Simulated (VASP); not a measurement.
OSZICAR of a VASP run on PtTe₂ (1T layered):

### OSZICAR
```
       N       E                     dE             d eps       ncg     rms          rms(c)
DAV:   1     0.102710366079E+03    0.10271E+03   -0.89049E+03  1524   0.116E+03
DAV:   2    -0.980261518901E+01   -0.11251E+03   -0.11042E+03  1976   0.210E+02
DAV:   3    -0.139102780014E+02   -0.41077E+01   -0.40645E+01  1808   0.427E+01
DAV:   4    -0.139649372934E+02   -0.54659E-01   -0.54655E-01  2086   0.527E+00
DAV:   5    -0.139655743033E+02   -0.63701E-03   -0.63701E-03  1857   0.461E-01    0.123E+01
DAV:   6    -0.137119618743E+02    0.25361E+00   -0.25842E+00  1535   0.148E+01    0.832E+00
DAV:   7    -0.135959352947E+02    0.11603E+00   -0.61459E-01  1528   0.799E+00    0.369E+00
DAV:   8    -0.135737899443E+02    0.22145E-01   -0.70183E-02  1647   0.220E+00    0.919E-01
DAV:   9    -0.135715751123E+02    0.22148E-02   -0.10258E-02  1668   0.958E-01    0.425E-01
DAV:  10    -0.135717133848E+02   -0.13827E-03   -0.14694E-03  1745   0.276E-01    0.873E-02
DAV:  11    -0.135716858477E+02    0.27537E-04   -0.19441E-04  1836   0.122E-01    0.509E-02
DAV:  12    -0.135716870809E+02   -0.12332E-05   -0.12883E-05  1703   0.260E-02    0.348E-02
DAV:  13    -0.135716869114E+02    0.16945E-06   -0.48637E-06  1668   0.153E-02    0.612E-03
DAV:  14    -0.135716864543E+02    0.45709E-06   -0.19477E-06  1815   0.121E-02    0.131E-03
DAV:  15    -0.135716865459E+02   -0.91504E-07   -0.13490E-07  1212   0.261E-03
   1 F= -.13571687E+02 E0= -.13571637E+02  d E =-.150124E-03
```

Q: Which electronic solver shows in the log?

A: It is blocked Davidson (ALGO = Normal, or the opening steps of other solvers). The INCAR had ALGO = Normal.

Q: Can the final energy be trusted as converged?

A: Self-consistency was reached. It stopped with EDIFF = 1E-7, NELM = 100 (PBE GGA, plane waves, VASP's PBE PAW potentials (set 64)).

The compound is PtTe2 in the 1T layered structure. It was relaxed first, which changed the volume by +6 %.
